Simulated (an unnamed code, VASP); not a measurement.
# Cu (110) in two plane-wave programs

Wanted: the spread between two codes on one cell, functional and k mesh. The cell is taken from a series of runs on this material, whose earlier steps may have relaxed, scaled, displaced or heated it; both programs get it as it stands.

Main program and level: unnamed code; plane waves, with VASP 6.6.1 beside it; PBE.

### 1. Starting point

The cell holds 8 atoms: 8 Cu. Its edges and angles: a = 3.610 Å, b = 2.553 Å, c = 26.934 Å, α = 90.0°, β = 90.0°, γ = 90.0°. Vacuum lies along c.

### 2. VASP: single point, PBE, pair 1

A single point takes one fixed geometry, so differences don't come from the geometry; what else differs is listed under the comparison.

Lines of VASP's logs that name or quote its potential files are left out.

File INCAR:

```
SYSTEM = Cu
PREC = Accurate
ENCUT = 520
EDIFF = 1E-06
NELM = 120
ISMEAR = -1
SIGMA = 0.1
LREAL = .FALSE.
ALGO = Normal
GGA = PE
NBANDS = 54
LASPH = .TRUE.
LORBIT = 11
LWAVE = .FALSE.
LCHARG = .FALSE.
ISIF = 2
LDIPOL = .TRUE.
IDIPOL = 3
DIPOL = 0.5 0.5 0.5
LVHAR = .TRUE.
GGA_COMPAT = .FALSE.
NELMDL = -8
KPAR = 2
```

File POSCAR:

```
Cu
1.0
    3.6100000000      0.0000000000      0.0000000000
    0.0000000000      2.5526554801      0.0000000000
    0.0000000000      0.0000000000     26.9342941803
Cu
8
Direct
    0.5000000000      0.5000000000      0.3341464952
    0.0000000000      0.0000000000      0.3815332108
    0.5000000000      0.5000000000      0.4289199265
    0.0000000000      0.0000000000      0.4763066422
    0.5000000000      0.5000000000      0.5236933578
    0.0000000000      0.0000000000      0.5710800735
    0.5000000000      0.5000000000      0.6184667892
    0.0000000000      0.0000000000      0.6658535048
```

File KPOINTS:

```
Automatic mesh
0
Gamma
11 16 1
0 0 0
```

The projector-augmented-wave data sets are Cu (PBE family, release 64).

Launch:

```
mpirun -np 2 vasp_std
```

Numbers of over 12 decimals in the logs are rounded to 6 here.

Output:

```text
[banner, memory and clock lines left out]
running    2 mpi-ranks, on    1 nodes
 distrk:  each k-point on    1 cores,    2 groups
 distr:  one band on    1 cores,    1 groups

 POSCAR found type information on POSCAR Cu
 POSCAR found :  1 types and       8 ions
 LDA part: xc-table for (Slater+PW92), standard interpolation
 POSCAR, INCAR and KPOINTS ok, starting setup
 FFT: planning ... GRIDC
 FFT: planning ... GRID_SOFT
 FFT: planning ... GRID
 WAVECAR not read
 entering main loop
       N       E                     dE             d eps       ncg     rms          rms(c)
DAV:   1     0.791484200718E+03    0.79148E+03   -0.38339E+04  5832   0.210E+03
DAV:   2     0.578018041445E+02   -0.73368E+03   -0.71170E+03  5832   0.428E+02
DAV:   3    -0.309189845789E+02   -0.88721E+02   -0.83621E+02  6114   0.202E+02
DAV:   4    -0.344897073129E+02   -0.35707E+01   -0.35358E+01  6470   0.546E+01
DAV:   5    -0.345776648625E+02   -0.87958E-01   -0.87849E-01  6840   0.686E+00
DAV:   6    -0.345815706873E+02   -0.39058E-02   -0.39054E-02  7488   0.119E+00
DAV:   7    -0.345817767551E+02   -0.20607E-03   -0.20606E-03  7790   0.241E-01
DAV:   8    -0.345817848747E+02   -0.81196E-05   -0.81195E-05  7170   0.389E-02    0.206E+01
DAV:   9    -0.308902666205E+02    0.36915E+01   -0.74609E+01  6390   0.125E+02    0.109E+01
DAV:  10    -0.280576769509E+02    0.28326E+01   -0.14268E+01  6968   0.715E+01    0.290E+00
DAV:  11    -0.280860183911E+02   -0.28341E-01   -0.24589E+00  6958   0.394E+01    0.116E+00
DAV:  12    -0.280959686583E+02   -0.99503E-02   -0.64136E-01  6968   0.111E+01    0.165E+00
DAV:  13    -0.280724320174E+02    0.23537E-01   -0.10677E-01  6494   0.103E+01    0.115E+00
DAV:  14    -0.280516355228E+02    0.20796E-01   -0.13323E-01  6576   0.750E+00    0.271E-01
[...]
DAV:  23    -0.280508751074E+02   -0.77032E-04   -0.29984E-05  6302   0.716E-02    0.832E-03
DAV:  24    -0.280508854084E+02   -0.10301E-04   -0.36779E-06  5254   0.314E-02    0.350E-03
DAV:  25    -0.280508931141E+02   -0.77057E-05   -0.20024E-06  3890   0.203E-02    0.730E-04
DAV:  26    -0.280508958431E+02   -0.27290E-05   -0.53977E-07  3972   0.104E-02    0.197E-03
DAV:  27    -0.280508977222E+02   -0.18791E-05   -0.83667E-07  3798   0.158E-02    0.988E-04
DAV:  28    -0.280508990680E+02   -0.13458E-05   -0.12713E-07  3782   0.947E-03    0.437E-04
DAV:  29    -0.280509006720E+02   -0.16040E-05   -0.72335E-08  3690   0.178E-03    0.278E-04
DAV:  30    -0.280509010093E+02   -0.33734E-06   -0.15086E-08  3690   0.229E-03
   1 F= -.28050901E+02 E0= -.28004916E+02  d E =-.919692E-01
```

From OUTCAR (step 2):

```text
ion  position               nearest neighbor table
   1  0.500  0.500  0.334-   3 2.55   2 2.55   2 2.55   2 2.55   2 2.55
   2  0.000  0.000  0.382-   1 2.55   1 2.55   1 2.55   1 2.55   3 2.55   3 2.55   3 2.55   3 2.55
                             4 2.55
   3  0.500  0.500  0.429-   1 2.55   5 2.55   4 2.55   2 2.55   2 2.55   4 2.55   2 2.55   4 2.55
                             2 2.55   4 2.55
   4  0.000  0.000  0.476-   6 2.55   5 2.55   5 2.55   5 2.55   5 2.55   3 2.55   3 2.55   3 2.55
                             3 2.55   2 2.55
   5  0.500  0.500  0.524-   3 2.55   4 2.55   4 2.55   4 2.55   4 2.55   6 2.55   6 2.55   6 2.55
                             6 2.55   7 2.55
   6  0.000  0.000  0.571-   4 2.55   8 2.55   7 2.55   5 2.55   5 2.55   7 2.55   5 2.55   7 2.55
                             5 2.55   7 2.55
   7  0.500  0.500  0.618-   8 2.55   8 2.55   8 2.55   8 2.55   6 2.55   6 2.55   6 2.55   6 2.55
                             5 2.55
   8  0.000  0.000  0.666-   6 2.55   7 2.55   7 2.55   7 2.55   7 2.55

  LATTYP: Found a simple orthorhombic cell.
 ALAT       =     2.5526554801
 B/A-ratio  =     1.4142135624
 C/A-ratio  =    10.5514803663

 Subroutine GETGRP returns: Found  8 space group operations
 (whereof  4 operations were pure point group operations)

The static configuration has the point symmetry C_2v.
 The point group associated with its full space group is D_2h.

 Found     54 irreducible k-points:

   k-points           NKPTS =     54   k-points in BZ     NKDIM =     54   number of bands    NBANDS=     54

   dimension x,y,z NGX =    28 NGY =   20 NGZ =  200
   dimension x,y,z NGXF=    56 NGYF=   40 NGZF=  400

   ENCUT  =  520.0 eV  38.22 Ry    6.18 a.u.   6.71  4.75 50.08*2*pi/ulx,y,z

   NELECT =      88.0000    total number of electrons

 k-points in reciprocal lattice and weights: Automatic mesh
   0.00000000  0.00000000  0.00000000       0.006
   0.09090909  0.00000000  0.00000000       0.011
   0.18181818  0.00000000  0.00000000       0.011
   0.27272727  0.00000000  0.00000000       0.011
   0.36363636  0.00000000  0.00000000       0.011
   0.45454545  0.00000000  0.00000000       0.011
   0.00000000  0.06250000  0.00000000       0.011
   0.09090909  0.06250000  0.00000000       0.023
   0.18181818  0.06250000  0.00000000       0.023
[...]
0.36363636  0.50000000  0.00000000       0.011
   0.45454545  0.50000000  0.00000000       0.011

 dipolmoment           0.000000      0.000000      0.000000 electrons x Angstroem

 average (electrostatic) potential at core
       1 -70.5836       2 -71.0189       3 -71.0899       4 -71.1020       5 -71.1020
       6 -71.0899       7 -71.0189       8 -70.5836

 E-fermi :   0.1820

 k-point     1 :       0.0000    0.0000    0.0000
  band No.  band energies     occupation
    ...
     41      -1.3699      2.00000
     42      -1.2312      2.00000
     43      -1.2132      2.00000
     44      -1.1987      2.00000
     45      -0.2700      1.97846
     46       1.3421      0.00002
     47       2.3464      0.00000
     48       3.2011      0.00000
     49       3.8614      0.00000
     50       4.4197      0.00000
    ...

 k-point     2 :       0.0909    0.0000    0.0000
  band No.  band energies     occupation
    ...
     41      -1.3703      2.00000
     42      -1.2338      2.00000
     43      -1.2295      2.00000
     44      -1.1958      2.00000
     45      -0.2428      1.97181
     46       1.3882      0.00001
     47       1.7191      0.00000
     48       3.0552      0.00000
     49       3.3103      0.00000
     50       4.4716      0.00000
    ...

 k-point     3 :       0.1818    0.0000    0.0000
  band No.  band energies     occupation
    ...
     41      -1.3340      2.00000
     42      -1.2607      2.00000
     43      -1.2445      2.00000
     44      -1.1932      2.00000
     45      -0.1566      1.93450
     46       0.5047      0.07633
     47       1.5045      0.00000
     48       1.7346      0.00000
     49       3.2721      0.00000
     50       3.3218      0.00000
    ...

  Total       -1.2958756     -0.3824658      0.1626443      0.0000000      0.0000000      0.0000000
  in kB       -8.3650569     -2.4688700      1.0498915      0.0000000      0.0000000      0.0000000
  external PRESSURE =      -3.2613451 kB  Pullay stress =       0.0000000 kB

  energy-cutoff  :      520.00
  volume of cell :      248.20
      direct lattice vectors                 reciprocal lattice vectors
     3.610000000  0.000000000  0.000000000     0.277008310  0.000000000  0.000000000
     0.000000000  2.552655480  0.000000000     0.000000000  0.391748909  0.000000000
     0.000000000  0.000000000 26.934294180     0.000000000  0.000000000  0.037127388

 POSITION                                       TOTAL-FORCE (eV/Angst)
 -----------------------------------------------------------------------------------
      1.80500      1.27633      9.00000         0.000000      0.000000      0.282125
      0.00000      0.00000     10.27633         0.000000      0.000000     -0.415786
      1.80500      1.27633     11.55266         0.000000      0.000000     -0.008475
      0.00000      0.00000     12.82898         0.000000      0.000000     -0.023439
      1.80500      1.27633     14.10531         0.000000      0.000000      0.023439
      0.00000      0.00000     15.38164         0.000000      0.000000      0.008475
      1.80500      1.27633     16.65797         0.000000      0.000000      0.415786
      0.00000      0.00000     17.93429         0.000000      0.000000     -0.282125
 -----------------------------------------------------------------------------------
    total drift:                                0.000000      0.000000      0.000000

  FREE ENERGIE OF THE ION-ELECTRON SYSTEM (eV)
  ---------------------------------------------------
  free  energy   TOTEN  =       -28.0509010093 eV

  energy  without entropy=      -27.9589318197  energy(sigma->0) =      -28.00491641

 vacuum level on the upper side and lower side of the slab         4.589         4.589

 total charge
# of ion       s       p       d       tot
------------------------------------------
    1        0.439   0.224   9.220   9.883
    2        0.445   0.358   9.172   9.975
    3        0.446   0.381   9.177  10.003
    4        0.448   0.386   9.172  10.006
    5        0.448   0.386   9.172  10.006
    6        0.446   0.381   9.177  10.003
    7        0.445   0.358   9.172   9.975
    8        0.439   0.224   9.220   9.883
--------------------------------------------------
tot          3.554   2.698  73.483  79.735

[... 3 further parts left out ...]
```

### 3. The unnamed code: single point, PBE, pair 1

The unnamed code runs on its default PAW (the set named soft_2) files.

The same cell, functional, mesh and smearing now go to the unnamed code, which takes its cutoff from its data sets.

File input.yaml:

```yaml
crystal:
  lattice:
    - [3.61, 0.0, 0.0]
    - [0.0, 2.5526554801, 0.0]
    - [0.0, 0.0, 26.9342941803]
  atoms:
    - { symbol: Cu, position: [0.5, 0.5, 0.3341464952] }
    - { symbol: Cu, position: [0.0, 0.0, 0.3815332108] }
    - { symbol: Cu, position: [0.5, 0.5, 0.4289199265] }
    - { symbol: Cu, position: [0.0, 0.0, 0.4763066422] }
    - { symbol: Cu, position: [0.5, 0.5, 0.5236933578] }
    - { symbol: Cu, position: [0.0, 0.0, 0.5710800735] }
    - { symbol: Cu, position: [0.5, 0.5, 0.6184667892] }
    - { symbol: Cu, position: [0.0, 0.0, 0.6658535048] }
kpoints:
  mp_grid: { grid: [11, 16, 1] }
hamiltonian:
  xc: pbe
scf:
  occupations: { method: fermi_dirac, width: 0.1 }
  convergence: { dr2_threshold: 1.0e-09 }
efield:
  axis: 3
  dipole_correction: true
  ramp_position: 0.97
  ramp_width: 0.06
output:
  write_potential: true
  write_density: true
  volumetric_format: npy
```

Launch:

```
dft run input.yaml --threads 2 --pin off --max-ram 3072MiB --backend cpu --events-out ev --progress --plain --runs-dir out
```

Output:

```text
Engine: dft, aarch64-unknown-linux-gnu
Pseudopotentials: kind: paw
Pseudopotential: Cu, paw, valence charge 19, recommended cutoff 420 eV (normal), Cu.paw
Functional definition: PBE
  parameter kappa = 0.804
  parameter beta = 0.066725
  exchange = pbe_x(kappa = kappa, mu = beta*pi^2/3)
  correlation = pbe_c(beta = beta)
Crystal: 8 atoms, lattice volume = 248.202 Å³
Basis set: ecut = 420 eV, 4867 PW (Γ)
Bands: 92, of which v1, the nominal top of the filled ones, is band 76 counted from 1 (75 counted from 0)
Symmetry: 4 space group operations
k-points: 54 of 176
Non-local potential: Cu, projectors of the file, l = 0: 3, l = 1: 2, l = 2: 3, l = 3: 1
PAW form: soft (Blöchl's): semilocal exchange-correlation on the pseudo side does not see the compensation charge
PAW one-centre angular grid: Cu, 590 points (default); XC on 64 Gauss nodes
Initial density: superposition of atomic densities (neutral atoms: chi_scale 0, normalization atom), corrected by the library's trained network
Initial wavefunctions: pseudopotential atomic-orbital guess
Functional: x = pbe(κ = 0.804, μ = 0.219515), c = pbe(β = 0.066725)
SCF iter   1: F=—  HF=-52999.572201 eV  |F-HF|=—  |Δ(HF+E_count)|=         —  Δρ=1.70e-3  dr2=8.29e-2  ethr=1.77e-3  p=0.000 e·Å  D=2.13e-13 V/Å  ΔV_dip=-0.00 eV  dr2_dipole=1.34e-9  V_vac-E_F(+/−)=4.25/4.25 eV  ⟨swp⟩=7.3  Hψ=20597  notcnv=0  defer=152
efield: sawtooth ramp at fractional position 0.9700 (set: `efield.ramp_position`, or a place that a band, a saddle search or an elastic batch's reference lends), width 0.0600; the density the first Hamiltonian is built on has a dipole p = 0.000 e·Å; the dipole correction subtracts the counter field D = 2.13e-13 V/Å, which shifts the + side's vacuum level by -0.00 eV against the − side's; the planar-averaged density in the ramp window peaks in size at 3.9e-6 e/Å³
preconditioner: auto → LDOS  [metal: Δε(μ)=0.036 eV  Ē_g=8.346 eV  σ=0.100 eV  W_gap=0.09  n_scr=60 (ndim 8)  ℏωp=22.1 eV  f_vac=0.578  D(μ)=2.91/eV (n_scr^D=12)  β→1.0]
SCF iter   2: F=—  HF=-52999.576256 eV  |F-HF|=—  |Δ(HF+E_count)|=   4.06e-3  Δρ=2.41e-3  dr2=9.47e-3  ethr=5.45e-5  p=0.000 e·Å  D=1.98e-5 V/Å  ΔV_dip=-0.00 eV  dr2_dipole=1.45e-8  V_vac-E_F(+/−)=4.41/4.41 eV  ⟨swp⟩=2.4  Hψ=8386  notcnv=0  defer=289
SCF iter   3: F=—  HF=-52999.575713 eV  |F-HF|=—  |Δ(HF+E_count)|=   5.43e-4  Δρ=1.40e-3  dr2=2.63e-3  ethr=6.23e-6  p=-0.000 e·Å  D=-3.09e-6 V/Å  ΔV_dip=0.00 eV  dr2_dipole=2.61e-7  V_vac-E_F(+/−)=4.40/4.40 eV  ⟨swp⟩=2.0  Hψ=8690  notcnv=0  defer=289
SCF iter   4: F=—  HF=-52999.575274 eV  |F-HF|=—  |Δ(HF+E_count)|=   4.40e-4  Δρ=3.50e-4  dr2=4.17e-4  ethr=1.73e-6  p=0.000 e·Å  D=7.48e-6 V/Å  ΔV_dip=-0.00 eV  dr2_dipole=6.10e-9  V_vac-E_F(+/−)=4.40/4.40 eV  ⟨swp⟩=2.7  Hψ=8495  notcnv=0  defer=289
SCF iter   5: F=—  HF=-52999.575314 eV  |F-HF|=—  |Δ(HF+E_count)|=   4.03e-5  Δρ=2.45e-4  dr2=1.06e-4  ethr=2.74e-7  p=0.000 e·Å  D=8.52e-6 V/Å  ΔV_dip=-0.00 eV  dr2_dipole=1.97e-9  V_vac-E_F(+/−)=4.42/4.42 eV  ⟨swp⟩=2.4  Hψ=6941  notcnv=0  defer=289
SCF iter   6: F=—  HF=-52999.575318 eV  |F-HF|=—  |Δ(HF+E_count)|=   3.71e-6  Δρ=5.12e-5  dr2=6.29e-6  ethr=6.95e-8  p=0.000 e·Å  D=4.21e-6 V/Å  ΔV_dip=-0.00 eV  dr2_dipole=1.86e-9  V_vac-E_F(+/−)=4.42/4.42 eV  ⟨swp⟩=2.0  Hψ=6769  notcnv=0  defer=289
SCF iter   7: F=—  HF=-52999.575372 eV  |F-HF|=—  |Δ(HF+E_count)|=   5.44e-5  Δρ=3.39e-5  dr2=2.02e-6  ethr=4.14e-9  p=0.000 e·Å  D=2.65e-6 V/Å  ΔV_dip=-0.00 eV  dr2_dipole=2.78e-11  V_vac-E_F(+/−)=4.42/4.42 eV  ⟨swp⟩=2.1  Hψ=7196  notcnv=0  defer=280
SCF iter   8: F=—  HF=-52999.575374 eV  |F-HF|=—  |Δ(HF+E_count)|=   1.96e-6  Δρ=1.41e-5  dr2=5.02e-7  ethr=1.33e-9  p=0.000 e·Å  D=2.01e-6 V/Å  ΔV_dip=-0.00 eV  dr2_dipole=4.85e-10  V_vac-E_F(+/−)=4.42/4.42 eV  ⟨swp⟩=2.0  Hψ=6911  notcnv=0  defer=277
SCF iter   9: F=—  HF=-52999.575374 eV  |F-HF|=—  |Δ(HF+E_count)|=   2.02e-8  Δρ=7.13e-6  dr2=8.08e-8  ethr=3.30e-10  p=0.000 e·Å  D=1.23e-6 V/Å  ΔV_dip=-0.00 eV  dr2_dipole=4.05e-12  V_vac-E_F(+/−)=4.42/4.42 eV  ⟨swp⟩=2.2  Hψ=6908  notcnv=0  defer=277
SCF iter  10: F=—  HF=-52999.575374 eV  |F-HF|=—  |Δ(HF+E_count)|=   2.56e-7  Δρ=2.59e-6  dr2=1.32e-8  ethr=5.32e-11  p=0.000 e·Å  D=1.38e-6 V/Å  ΔV_dip=-0.00 eV  dr2_dipole=2.51e-11  V_vac-E_F(+/−)=4.43/4.43 eV  ⟨swp⟩=2.0  Hψ=6923  notcnv=0  defer=277
SCF iter  11: F=—  HF=-52999.575375 eV  |F-HF|=—  |Δ(HF+E_count)|=   1.60e-7  Δρ=1.98e-6  dr2=6.69e-9  ethr=8.69e-12  p=0.000 e·Å  D=1.30e-6 V/Å  ΔV_dip=-0.00 eV  dr2_dipole=4.20e-12  V_vac-E_F(+/−)=4.43/4.43 eV  ⟨swp⟩=2.2  Hψ=7044  notcnv=0  defer=277
SCF iter  12: F=-52999.575375 eV  HF=-52999.575375 eV  |F-HF|=1.15e-9  |Δ(HF+E_count)|=   3.66e-8  Δρ=4.23e-7  dr2=3.54e-10  ethr=1.00e-12  p=0.000 e·Å  D=1.31e-6 V/Å  ΔV_dip=-0.00 eV  dr2_dipole=2.35e-12  V_vac-E_F(+/−)=4.43/4.43 eV  ⟨swp⟩=12.3  Hψ=22297  notcnv=0
the search or the solves at the SCF's close seem to have found levels that the self-consistency loop had missed (the run counts 2). By its estimate they hold under 1e-12 electrons; where the run keeps them, the occupations were computed again with them
SCF 1 converged in 12 iterations: F = -52999.575375 eV  dr2 = 3.54e-10
  greatest PAW one-centre occupation: 1.000 electrons in one spin orbital (limit 2), on the Cu atom at site 0 (counted from 0), in its partial waves of l = 0
WARN: The output density's exchange-correlation potential varies sharply where the density is thin. Do not read a vacuum level from v_tot or v_xc, or from such a field of the output density. On a cell that repeats whose density bears no net charge and no dipole along the vacuum's axis use v_es (v_loc + v_h of the components); under efield.dipole_correction with no amplitude use v_es + v_field, which holds any externa [...]
SCF converged after 12 iterations
Free energy (F): -52999.575375 eV
Harris-Foulkes:  -52999.575375 eV  (|F-HF|=1.15e-9)
Internal energy: -52999.482662 eV  (E = F + TS)
E sigma→0 (E₀):  -52999.529019 eV
Entropy (-TS):   -0.092712 eV (-11.589 meV/atom)
Fermi energy:    3.665324 eV
Dipole field:    D = -0.000001 V/Å  (p = -0.000001 e·Å, saw-weighted, corrected)
Work function:   Φ+ = 4.4252 eV   Φ− = 4.4252 eV
Levels:          The Fermi level and band energies are counted from a zero that moves with the ramp; work functions are not
--- Per-component energies (eV) ---
  E_band       = -4838.684714
  E_kinetic    = 2397.320516
  E_local      = -427413.369337  (includes V_loc(G=0)·N_el)
  E_nonlocal   = 3129.418061
  E_hartree    = 210799.920590
  E_xc         = -711.876319
  E_vxc        = -918.227894  (∫ρ·V_xc dr)
  E_paw        = -13313.212052  (= ΣΔE_a)
  E_vpaw       = -3633.667301  (= ΣTr[D̂ρ^β])
  E_aug_tail   = 0.002260  (compensation charges beyond the density's cutoff)
  E_efield     = 0.000000  (sawtooth field / dipole correction)
  E_vefield    = 0.000000  (∫n·V_field dr)
  E_ewald      = 172112.313617
  E_smearing   = -0.092712  (= −TS)
  E_closure    = 0.000000  (closes the sum)
  Σ components = -52999.575375   (vs F -52999.575375, Δ=0.00e0)
--- Band table (eV; the first three rows and the last of 54) ---
  k-point 0: bands = [... 72 lower, 2.1505, 2.2901, 2.3093, 2.3103, 3.2246, 4.8254, 5.7862, 6.6843, ... 12 higher]
  k-point 1: bands = [... 72 lower, 2.1329, 2.2388, 2.2983, 2.3423, 3.2857, 4.9133, 5.9973, 6.7753, ... 12 higher]
  k-point 2: bands = [... 72 lower, 2.1058, 2.2159, 2.2927, 2.4107, 3.4667, 5.1692, 6.5670, 7.0415, ... 12 higher]
  k-point 53: bands = [... 72 lower, 3.4803, 3.4803, 4.9403, 4.9403, 6.6943, 6.6943, 7.6541, 7.6541, ... 12 higher]
```

Wall time 3.9 min (2 threads of Arm Neoverse N1, shared host).

Reading the cycles: dr2 is the Hartree energy of the density residual (eV), the measure of convergence; HF is the Harris–Foulkes estimate of the energy, which meets the free energy F at convergence.

### 4. Comparison

Known differences besides the potentials themselves: the data sets hold 152 valence electrons in the unnamed code (on its default PAW (the set named soft_2) files) and 88 in VASP; the cutoff is 420 eV in the unnamed code and 520 eV in VASP. Total energies have different zeros and are not compared.

The two programs side by side:

```
                                   quantity  unnamed  VASP  difference
 work function, lower of the two faces (eV)    4.43  4.41       +0.02
work function, higher of the two faces (eV)    4.43  4.41       +0.02
```

Where the cell holds vacuum, a pressure given here is an average over it and none of the material.

(Part 1 of 2 ends here.)

[Lines on the potential files, build, host, timing and source positions are cut from VASP's logs without a mark.]

[Logs are printed without paths, hosts, clocks, repeated set-up lines and the standing remarks that a program may print on its own settings, such as how far it seeks lower states.]

[Hosts, paths, dates, database ids (printed as entryN), source tags and the programs' standing remarks are cut or masked in the printed files.]

[VASP runs that did not converge can be left out without a line of their own.]
